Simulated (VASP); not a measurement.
Method: PBEsol GGA, VASP's PBE PAW potentials (set 64) (plane waves; VASP).

VASP input:

INCAR:
```
SYSTEM = GaSe
PREC = Accurate; ENCUT = 400; LREAL = .FALSE.
LASPH = .TRUE.
EDIFF = 1E-6; NELM = 100; ALGO = Normal
LMAXMIX = 4
ISMEAR = 0; SIGMA = 0.05
GGA = PS
IBRION = 2; NSW = 60; ISIF = 3
EDIFFG = -0.02
LWAVE = .FALSE.; LCHARG = .FALSE.
```

POSCAR:
```
GaSe
1.0
  1.8755338919   1.0828400763   8.1888460176
 -1.8755338919   1.0828400763   8.1888460176
  0.0000000000  -2.1656801527   8.1888460176
Ga Se
2 2
Direct
  0.9503872304   0.9503872304   0.9503872304
  0.0492560531   0.0492560531   0.0492560531
  0.2363829013   0.2363829013   0.2363829013
  0.4299868153   0.4299868153   0.4299868153
```

File KPOINTS:
```
Automatic mesh
0
Gamma
6 6 6
0 0 0
```

POTCAR, in this order: Ga_d Se (PBE.64 set). Program: vasp_std.

Q: What will the output report for the number of irreducible k-points (NKPTS), number of bands (NBANDS), largest plane-wave count, number of space-group operations, FFT grid (NGX, NGY, NGZ)?

A: 
| Quantity | Result |
|---|---|
| number of irreducible k-points (NKPTS) | 32 |
| number of bands (NBANDS) | 23 |
| largest plane-wave count | 1830 |
| number of space-group operations | 6 |
| FFT grid (NGX, NGY, NGZ) | 56 × 56 × 56 |

The structure comes from a computed database's GaSe entry (R3m); how it stands against other phases isn't given here. This run relaxes it. Symmetry was kept, so distortions that lower it aren't found. The start is the result of an earlier pass.
